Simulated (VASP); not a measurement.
```
CELL_PARAMETERS angstrom
      4.96736     0.00000     0.00000
      0.00000     4.96736     0.00000
      0.00000     0.00000     4.96736
ATOMIC_POSITIONS crystal
  Ag 0.75000 0.25000 0.75000
  Ag 0.25000 0.75000 0.75000
  Ag 0.75000 0.75000 0.25000
  Ag 0.25000 0.25000 0.25000
  O  0.00000 0.00000 0.00000
  O  0.50000 0.50000 0.50000
```

These are revPBE GGA, VASP's PBE PAW potentials (set 64) (plane waves; VASP) values and carry that method's errors. Settings: 520 eV cut-off, 6×6×6 Γ-centred mesh, first-order Methfessel-Paxton smearing of 0.10 eV, potentials Ag O.

**Question.** Give the stress tensor in GPa (positive for a compressed cell).

**Answer.** 
```
-2.99   0.00   0.00
 0.00  -2.99   0.00
 0.00   0.00  -2.99
```
The pressure is its mean diagonal, -2.99 GPa.

The compound is Ag2O in the cuprite structure. This cell is one point of a volume scan, at 1.06 of the reference volume.
